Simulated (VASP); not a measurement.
Calculation: LDA (Ceperley-Alder, Perdew-Zunger), VASP's LDA PAW potentials (set 64) (plane waves; VASP).

A VASP calculation is set up with these files.

**KPOINTS**
```
K-points
0
G
7 7 7
0 0 0
```

### INCAR
```
# general
SYSTEM  = GeP3
PREC    = Accurate
ENCUT   = 400
LREAL   = F
LASPH   = T

# electronic loop
EDIFF   = 1E-7
NELM    = 100
ALGO    = Normal
LMAXMIX = 4

# smearing
ISMEAR  = -5

# ions
ISIF    = 2

# output
LWAVE   = F
LCHARG  = T
LORBIT  = 11
NEDOS   = 601

# other
LEFG    = T
```

File POSCAR:
```
GeP3
1
    3.4945634597     2.0175869555     3.1656859559
   -3.4945634597     2.0175869555     3.1656859559
    0.0000000000    -4.0351739111     3.1656859559
Ge P
2 6
Direct
  0.7378744717   0.7378744717   0.7378744717
  0.2621255283   0.2621255283   0.2621255283
  0.2173566410   0.2173566410   0.7399786700
  0.7826433590   0.7826433590   0.2600213300
  0.7399786700   0.2173566410   0.2173566410
  0.2600213300   0.7826433590   0.7826433590
  0.2173566410   0.7399786700   0.2173566410
  0.7826433590   0.2600213300   0.7826433590
```

POTCAR, in this order: Ge_d P (LDA.64 set). Program: vasp_std.

What VASP printed:

File OSZICAR:
```
       N       E                     dE             d eps       ncg     rms          rms(c)
DAV:   1     0.455571063894E+03    0.45557E+03   -0.23187E+04  3666   0.267E+03
DAV:   2     0.354430629393E+02   -0.42013E+03   -0.41098E+03  3072   0.692E+02
DAV:   3    -0.428391614529E+02   -0.78282E+02   -0.76711E+02  3624   0.170E+02
DAV:   4    -0.472207220378E+02   -0.43816E+01   -0.43337E+01  3776   0.441E+01
DAV:   5    -0.473515832415E+02   -0.13086E+00   -0.13068E+00  3968   0.783E+00    0.126E+01
DAV:   6    -0.470433423030E+02    0.30824E+00   -0.48973E-01  4032   0.423E+00    0.731E+00
DAV:   7    -0.469561938070E+02    0.87148E-01   -0.32169E-01  4144   0.242E+00    0.967E-01
DAV:   8    -0.469510746892E+02    0.51191E-02   -0.48983E-02  3794   0.151E+00    0.403E-01
DAV:   9    -0.469511375469E+02   -0.62858E-04   -0.39192E-03  3752   0.337E-01    0.176E-01
DAV:  10    -0.469511381078E+02   -0.56089E-06   -0.31532E-04  4334   0.108E-01    0.743E-02
DAV:  11    -0.469511309335E+02    0.71743E-05   -0.30176E-05  3856   0.394E-02    0.174E-02
DAV:  12    -0.469511312042E+02   -0.27073E-06   -0.47695E-06  3800   0.142E-02    0.156E-02
DAV:  13    -0.469511330508E+02   -0.18466E-05   -0.14386E-06  3440   0.526E-03    0.228E-03
DAV:  14    -0.469511316421E+02    0.14088E-05   -0.45109E-07  3218   0.304E-03    0.207E-03
DAV:  15    -0.469511319861E+02   -0.34406E-06   -0.48650E-08  2096   0.139E-03    0.564E-04
DAV:  16    -0.469511321053E+02   -0.11923E-06   -0.90276E-09  1972   0.722E-04    0.279E-04
DAV:  17    -0.469511320796E+02    0.25783E-07   -0.21292E-09  1922   0.324E-04
   1 F= -.46951132E+02 E0= -.46951132E+02  d E =0.000000E+00
```

File OUTCAR:
```
------------------------ aborting loop because EDIFF is reached ----------------------------------------
  FORCE on cell =-STRESS in cart. coord.  units (eV):
  Direction    XX          YY          ZZ          XY          YZ          ZX
  --------------------------------------------------------------------------------------
  Total        0.2216012      0.2216011     -0.5619025      0.0000000      0.0000000      0.0000000
  in kB        2.6511746      2.6511741     -6.7224453      0.0000000      0.0000000      0.0000000
  external PRESSURE =      -0.4733655 kB  Pullay stress =       0.0000000 kB
  volume of cell :      133.92
      direct lattice vectors                 reciprocal lattice vectors
     3.494563460  2.017586956  3.165685956     0.143079388  0.082606931  0.105295768
    -3.494563460  2.017586956  3.165685956    -0.143079388  0.082606931  0.105295768
     0.000000000 -4.035173911  3.165685956     0.000000000 -0.165213862  0.105295768
  FREE ENERGIE OF THE ION-ELECTRON SYSTEM (eV)
  ---------------------------------------------------
  free  energy   TOTEN  =       -46.9511320796 eV

  energy  without entropy=      -46.9511320796  energy(sigma->0) =      -46.95113208

 total charge

# of ion       s       p       d       tot
------------------------------------------
    1        1.210   1.066  10.068  12.344
    2        1.210   1.066  10.068  12.344
    3        1.078   1.390   0.000   2.468
    4        1.078   1.390   0.000   2.468
    5        1.078   1.390   0.000   2.468
    6        1.078   1.390   0.000   2.468
    7        1.078   1.390   0.000   2.468
    8        1.078   1.390   0.000   2.468
--------------------------------------------------
tot          8.890  10.470  20.136  39.496

 Electric field gradients after diagonalization (V/A^2)
 (convention: |V_zz| > |V_xx| > |V_yy|)
----------------------------------------------------------------------
 ion       V_xx      V_yy      V_zz     asymmetry (V_yy - V_xx)/ V_zz
----------------------------------------------------------------------
   1      -1.062    -1.061     2.123       0.001
   2      -1.062    -1.061     2.123       0.001
   3     -25.366    -3.354    28.720       0.766
   4     -25.366    -3.354    28.720       0.766
   5     -25.366    -3.354    28.720       0.766
   6     -25.366    -3.354    28.720       0.766
   7     -25.366    -3.354    28.720       0.766
   8     -25.366    -3.354    28.720       0.766
```
(Selected blocks of OUTCAR.)

For a metal the tetrahedron method with Blöchl corrections gives inexact stress and forces.

The structure comes from a computed database's GeP3 entry (R-3m); how it stands against other phases isn't given here. It was relaxed first, which changed the volume by -9 %.
